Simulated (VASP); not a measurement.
Calculation: revPBE GGA, VASP's PBE PAW potentials (set 64) (plane waves; VASP).

VASP ran on this input.

KPOINTS:
```
K-points
0
gamma
 7 7 7
```

INCAR:
```
! general
SYSTEM =CdSe
PREC   =Accurate
ENCUT  =520   ! plane-wave cut-off (eV)
LREAL  =.FALSE.
LASPH  =.TRUE.   ! aspherical one-centre terms

! electronic loop
EDIFF  =1E-7   ! SCF stop (eV)
NELM   =100   ! most electronic steps
ALGO   =Normal   ! blocked Davidson
LMAXMIX=4   ! l cut-off of mixed one-centre charges

! smearing
ISMEAR =0   ! Gaussian
SIGMA  =0.05

! functional
GGA    =RE

! ions
ISIF   =2

! output
LWAVE  =.FALSE.
LCHARG =.FALSE.
```

**POSCAR**
```
CdSe
3.0703090
  0.0000000000   1.0000000511   1.0000000511
  1.0000000511   0.0000000000   1.0000000511
  1.0000000511   1.0000000511   0.0000000000
Cd Se
1 1
direct
  0.0000000000   0.0000000000   0.0000000000
  0.2500000000   0.2500000000   0.2500000000
```

POTCAR, in this order: Cd Se (PBE.64 set). Program: vasp_std.

The run wrote:

**OUTCAR**
```
 ion  position               nearest neighbor table
   1  0.000  0.000  0.000-   2 2.66   2 2.66   2 2.66   2 2.66
   2  0.250  0.250  0.250-   1 2.66   1 2.66   1 2.66   1 2.66
  LATTYP: Found a face centered cubic cell.
 ALAT       =     6.1406183138
 Subroutine PRICEL returns:
 Original cell was already a primitive cell.
 Subroutine GETGRP returns: Found 24 space group operations
The static configuration has the point symmetry T_d .
The dynamic configuration has the point symmetry T_d .
 Subroutine INISYM returns: Found 24 space group operations
 Subroutine IBZKPT returns following result:
 Found     20 irreducible k-points:

 Following reciprocal coordinates:
            Coordinates               Weight
  0.000000  0.000000  0.000000      1.000000
  0.142857  0.000000  0.000000      8.000000
  0.285714  0.000000  0.000000      8.000000
  0.428571  0.000000  0.000000      8.000000
  0.142857  0.142857  0.000000      6.000000
  0.285714  0.142857  0.000000     24.000000
  0.428571  0.142857  0.000000     24.000000
 -0.428571  0.142857  0.000000     24.000000
 -0.285714  0.142857  0.000000     24.000000
 -0.142857  0.142857  0.000000     12.000000
  0.285714  0.285714  0.000000      6.000000
  0.428571  0.285714  0.000000     24.000000
 -0.428571  0.285714  0.000000     24.000000
 -0.285714  0.285714  0.000000     12.000000
  0.428571  0.428571  0.000000      6.000000
 -0.428571  0.428571  0.000000     12.000000
  0.428571  0.285714  0.142857     24.000000
 -0.428571  0.285714  0.142857     48.000000
 -0.428571  0.428571  0.142857     24.000000
 -0.285714  0.428571  0.142857     24.000000
   k-points           NKPTS =     20   k-points in BZ     NKDIM =     20   number of bands    NBANDS=     13
   number of dos      NEDOS =    301   number of ions     NIONS =      2
   total plane-waves  NPLWV =  32768
   dimension x,y,z NGX =    32 NGY =   32 NGZ =   32
   dimension x,y,z NGXF=    64 NGYF=   64 NGZF=   64
   ions per type =               1   1
   PREC   = accura    normal or accurate (medium, high low for compatibility)
   ISTART =      0    job   : 0-new  1-cont  2-samecut
   ICHARG =      2    charge: 1-file 2-atom 10-const
   ISPIN  =      1    spin polarized calculation?
   LNONCOLLINEAR =      F non collinear calculations
   LSORBIT =      F    spin-orbit coupling
   INIWAV =      1    electr: 0-lowe 1-rand  2-diag
   ENCUT  =  520.0 eV  38.22 Ry    6.18 a.u.   8.07  8.07  8.07*2*pi/ulx,y,z
   NELM   =    100;   NELMIN=  2; NELMDL= -5     # of ELM steps
   EDIFF  = 0.1E-06   stopping-criterion for ELM
   LREAL  =      F    real-space projection
   NLSPLINE    = F    spline interpolate recip. space projectors
   LMAXMIX     =    4 max onsite mixed and CHGCAR
   VOSKOWN=      0    Vosko Wilk Nusair interpolation
   EDIFFG = 0.1E-05   stopping-criterion for IOM
   NSW    =      0    number of steps for IOM
   NBLOCK =      1;   KBLOCK =      1    inner block; outer block
   IBRION =     -1    ionic relax: 0-MD 1-quasi-New 2-CG
   NFREE  =      0    steps in history (QN), initial steepest desc. (CG)
   ISIF   =      2    stress and relaxation
   ISYM   =      2    0-nonsym 1-usesym 2-fastsym
   TEIN   =    0.0    initial temperature
   TEBEG  =    0.0;   TEEND  =   0.0 temperature during run
   SMASS  =  -3.00    Nose mass-parameter (am)
   PSTRESS=    0.0 pullay stress
   NELECT =      18.0000    total number of electrons
   EFERMI =   0.00;   METHOD = LEGACY
   ISMEAR =     0;   SIGMA  =   0.05  broadening in eV -4-tet -1-fermi 0-gaus
   IALGO  =     38    algorithm
   LDIAG  =      T    sub-space diagonalisation (order eigenvalues)
   IMIX   =      4    mixing-type and parameters
     AMIX     =   0.40;   BMIX     =  1.00
     AMIX_MAG =   1.60;   BMIX_MAG =  1.00
...
```

**OSZICAR**
```
       N       E                     dE             d eps       ncg     rms          rms(c)
DAV:   1     0.112719618312E+03    0.11272E+03   -0.89243E+03   520   0.124E+03
DAV:   2    -0.431616178085E+00   -0.11315E+03   -0.10891E+03   615   0.294E+02
DAV:   3    -0.525387280662E+01   -0.48223E+01   -0.48087E+01   615   0.634E+01
DAV:   4    -0.528021061606E+01   -0.26338E-01   -0.26334E-01   575   0.465E+00
DAV:   5    -0.528037725211E+01   -0.16664E-03   -0.16663E-03   605   0.335E-01    0.630E+00
DAV:   6    -0.492834141609E+01    0.35204E+00   -0.65293E-01   664   0.102E+01    0.489E+00
DAV:   7    -0.490952531661E+01    0.18816E-01   -0.17798E-01   570   0.317E+00    0.207E+00
DAV:   8    -0.491256923790E+01   -0.30439E-02   -0.16098E-02   525   0.185E+00    0.267E-01
DAV:   9    -0.491320278934E+01   -0.63355E-03   -0.23034E-03   610   0.677E-01    0.528E-02
DAV:  10    -0.491340695093E+01   -0.20416E-03   -0.31608E-04   535   0.237E-01    0.535E-02
DAV:  11    -0.491353061353E+01   -0.12366E-03   -0.24390E-04   520   0.107E-01    0.170E-02
DAV:  12    -0.491353017511E+01    0.43841E-06   -0.78861E-06   630   0.406E-02    0.589E-03
DAV:  13    -0.491353327946E+01   -0.31043E-05   -0.94756E-06   520   0.206E-02    0.382E-03
DAV:  14    -0.491353331105E+01   -0.31594E-07   -0.11442E-07   545   0.251E-03
   1 F= -.49135333E+01 E0= -.49135333E+01  d E =-.324882E-11
```

File OUTCAR:
```
------------------------ aborting loop because EDIFF is reached ----------------------------------------
  FORCE on cell =-STRESS in cart. coord.  units (eV):
  Direction    XX          YY          ZZ          XY          YZ          ZX
  --------------------------------------------------------------------------------------
  Total        1.0670530      1.0670530      1.0670530      0.0000000      0.0000000     -0.0000000
  in kB       29.5338616     29.5338616     29.5338616      0.0000000      0.0000000     -0.0000000
  external PRESSURE =      29.5338616 kB  Pullay stress =       0.0000000 kB
  volume of cell :       57.89
      direct lattice vectors                 reciprocal lattice vectors
     0.000000000  3.070309157  3.070309157    -0.162850050  0.162850050  0.162850050
     3.070309157  0.000000000  3.070309157     0.162850050 -0.162850050  0.162850050
     3.070309157  3.070309157  0.000000000     0.162850050  0.162850050 -0.162850050
  FREE ENERGIE OF THE ION-ELECTRON SYSTEM (eV)
  ---------------------------------------------------
  free  energy   TOTEN  =        -4.9135333111 eV

  energy  without entropy=       -4.9135333111  energy(sigma->0) =       -4.91353331
```
(Selected blocks of OUTCAR.)

**OUTCAR**
```
 val. band max:        0.8099301907   @ k =   0.0000   0.0000   0.0000

 cond. band min:       1.4888581026   @ k =   0.0000   0.0000   0.0000


 Fermi energy:         1.0229178991

 k-point     1 :       0.0000    0.0000    0.0000
  band No.  band energies     occupation
      1     -11.5911      2.00000
      2      -7.0370      2.00000
      3      -7.0370      2.00000
      4      -7.0370      2.00000
      5      -6.6948      2.00000
      6      -6.6948      2.00000
      7       0.8099      2.00000
      8       0.8099      2.00000
      9       0.8099      2.00000
     10       1.4889      0.00000
     11       6.8004      0.00000
     12       6.8004      0.00000
     13       6.8004      0.00000

 k-point     2 :       0.1429    0.0000    0.0000
  band No.  band energies     occupation
      1     -11.5273      2.00000
      2      -7.0169      2.00000
      3      -7.0169      2.00000
      4      -6.9746      2.00000
      5      -6.6955      2.00000
      6      -6.6955      2.00000
      7      -0.5462      2.00000
      8       0.6603      2.00000
      9       0.6603      2.00000
     10       2.5892      0.00000
     11       6.5888      0.00000
     12       7.0446      0.00000
     13       7.0446      0.00000

 k-point     3 :       0.2857    0.0000    0.0000
  band No.  band energies     occupation
      1     -11.3823      2.00000
      2      -6.9773      2.00000
      3      -6.9772      2.00000
      4      -6.7664      2.00000
      5      -6.6900      2.00000
      6      -6.6900      2.00000
      7      -2.1128      2.00000
      8       0.3564      2.00000
      9       0.3564      2.00000
     10       3.2276      0.00000
     11       7.0700      0.00000
     12       7.3452      0.00000
     13       7.3452      0.00000

 k-point     4 :       0.4286    0.0000    0.0000
  band No.  band energies     occupation
      1     -11.2650      2.00000
      2      -6.9533      2.00000
      3      -6.9533      2.00000
...
```

The compound is CdSe in the zinc blende structure, whereas wurtzite is the usual form. This cell is one point of a volume scan, at 0.94 of the reference volume.
